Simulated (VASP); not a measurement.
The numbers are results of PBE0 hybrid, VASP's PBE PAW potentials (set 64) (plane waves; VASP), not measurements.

A VASP calculation is set up with these files.

INCAR:
```
# general
SYSTEM    =  MgSe
PREC      =  Accurate
ENCUT     =  300
LREAL     =  F
LASPH     =  T
ISYM      =  3

# electronic loop
EDIFF     =  1E-6
NELM      =  100
ALGO      =  Normal
LMAXMIX   =  4

# smearing
ISMEAR    =  -1
SIGMA     =  0.05

# functional
GGA       =  PE
LHFCALC   =  T
AEXX      =  0.25
HFRCUT    =  -1
PRECFOCK  =  Fast

# ions
ISIF      =  2

# output
LWAVE     =  F
LCHARG    =  F
```

**KPOINTS**
```
Automatic mesh
0
Gamma
5 5 5
0 0 0
```

File POSCAR:
```
MgSe
1
    0.0000000000     2.7670760000     2.7670760000
    2.7670760000     0.0000000000     2.7670760000
    2.7670760000     2.7670760000     0.0000000000
Mg Se
1 1
Direct
  0.0000000000   0.0000000000   0.0000000000
  0.5000000000   0.5000000000   0.5000000000
```

POTCAR, in this order: Mg Se (PBE.64 set). Program: vasp_std.

The resulting files:

OSZICAR:
```
       N       E                     dE             d eps       ncg     rms          rms(c)
DAV:   1    -0.668164593535E+03   -0.66816E+03   -0.25824E+03   168   0.482E+02
DAV:   2    -0.690362730662E+03   -0.22198E+02   -0.20631E+02   224   0.820E+01
DAV:   3    -0.691078204602E+03   -0.71547E+00   -0.71547E+00   192   0.190E+01
DAV:   4    -0.691081131890E+03   -0.29273E-02   -0.29268E-02   232   0.135E+00
DAV:   5    -0.970684189465E+01    0.68137E+03   -0.28239E+00   168   0.127E+01    0.384E+00
DAV:   6    -0.931688364294E+01    0.38996E+00   -0.10832E+00   168   0.535E+00    0.291E+00
DAV:   7    -0.928593061870E+01    0.30953E-01   -0.30736E-01   176   0.280E+00    0.220E+00
DAV:   8    -0.928300725398E+01    0.29234E-02   -0.36682E-02   176   0.992E-01    0.135E+00
DAV:   9    -0.927969909296E+01    0.33082E-02   -0.30177E-03   208   0.352E-01    0.757E-01
DAV:  10    -0.927809407234E+01    0.16050E-02   -0.72572E-04   176   0.201E-01    0.388E-01
DAV:  11    -0.927751930194E+01    0.57477E-03   -0.33342E-04   200   0.135E-01    0.189E-01
DAV:  12    -0.927731664450E+01    0.20266E-03   -0.10911E-04   184   0.798E-02    0.933E-02
DAV:  13    -0.927724207787E+01    0.74567E-04   -0.37661E-05   200   0.481E-02    0.486E-02
DAV:  14    -0.927721460897E+01    0.27469E-04   -0.15025E-05   184   0.301E-02    0.278E-02
DAV:  15    -0.927720465064E+01    0.99583E-05   -0.61198E-06   200   0.191E-02    0.178E-02
DAV:  16    -0.927720107238E+01    0.35783E-05   -0.23736E-06   184   0.119E-02    0.122E-02
DAV:  17    -0.927719977789E+01    0.12945E-05   -0.87925E-07   120   0.741E-03    0.863E-03
DAV:  18    -0.927719930130E+01    0.47660E-06   -0.37615E-07    88   0.534E-03
   1 F= -.92771993E+01 E0= -.92771993E+01  d E =-.501032E-10
```

OUTCAR:
```
------------------------ aborting loop because EDIFF is reached ----------------------------------------
  FORCE on cell =-STRESS in cart. coord.  units (eV):
  Direction    XX          YY          ZZ          XY          YZ          ZX
  --------------------------------------------------------------------------------------
  Total       -0.6681965     -0.6681965     -0.6681965      0.0000000      0.0000000      0.0000000
  in kB      -25.2651294    -25.2651294    -25.2651294      0.0000000      0.0000000      0.0000000
  external PRESSURE =     -25.2651294 kB  Pullay stress =       0.0000000 kB
  volume of cell :       42.37
      direct lattice vectors                 reciprocal lattice vectors
     0.000000000  2.767076000  2.767076000    -0.180696157  0.180696157  0.180696157
     2.767076000  0.000000000  2.767076000     0.180696157 -0.180696157  0.180696157
     2.767076000  2.767076000  0.000000000     0.180696157  0.180696157 -0.180696157
 POSITION                                       TOTAL-FORCE (eV/Angst)
 -----------------------------------------------------------------------------------
      0.00000      0.00000      0.00000        -0.000000     -0.000000      0.000000
      2.76708      2.76708      2.76708         0.000000      0.000000      0.000000
 -----------------------------------------------------------------------------------
    total drift:                               -0.000000      0.000000     -0.000000
  FREE ENERGIE OF THE ION-ELECTRON SYSTEM (eV)
  ---------------------------------------------------
  free  energy   TOTEN  =        -9.2771993013 eV

  energy  without entropy=       -9.2771993012  energy(sigma->0) =       -9.27719930

  exchange ACFDT corr.  =         0.00000000  see jH, gK, PRB 81, 115126
```
(Selected blocks of OUTCAR.)

**OUTCAR**
```
 val. band max:        1.9027125442   @ k =   0.0000   0.0000   0.0000

 cond. band min:       5.5941820401   @ k =   0.4000   0.4000   0.0000


 Fermi energy:         2.9451018914

 k-point     1 :       0.0000    0.0000    0.0000
  band No.  band energies     occupation
      1     -12.0530      2.00000
      2       1.9027      2.00000
      3       1.9027      2.00000
      4       1.9027      2.00000
      5       5.8382      0.00000
      6      11.0744      0.00000
      7      11.0744      0.00000
      8      11.0744      0.00000

 k-point     2 :       0.2000    0.0000    0.0000
  band No.  band energies     occupation
      1     -11.7252      2.00000
      2      -0.4795      2.00000
      3       1.6798      2.00000
      4       1.6798      2.00000
      5       7.4042      0.00000
      6      10.8689      0.00000
      7      11.0543      0.00000
      8      11.0543      0.00000

 k-point     3 :       0.4000    0.0000    0.0000
  band No.  band energies     occupation
      1     -11.0483      2.00000
      2      -2.9174      2.00000
      3       1.3646      2.00000
      4       1.3646      2.00000
      5       7.3436      0.00000
      6       9.8496      0.00000
      7       9.8496      0.00000
      8      12.2609      0.00000

 k-point     4 :       0.2000    0.2000    0.0000
  band No.  band energies     occupation
      1     -11.6196      2.00000
      2      -0.3030      2.00000
      3       1.1296      2.00000
      4       1.1296      2.00000
      5       7.9328      0.00000
      6       9.2131      0.00000
      7      10.3680      0.00000
      8      12.6084      0.00000

 k-point     5 :       0.4000    0.2000    0.0000
  band No.  band energies     occupation
      1     -11.0493      2.00000
      2      -2.1024      2.00000
      3       0.3762      2.00000
      4       0.7608      2.00000
      5       7.4747      0.00000
      6       9.4998      0.00000
      7      10.8361      0.00000
...
```

The structure comes from a computed database's MgSe entry; how it stands against other phases isn't given here. The cell was not relaxed at this level. The run is one of a series of settings (HFRCUT = -1, HFSCREEN removed against the base run), some of them coarse on purpose.
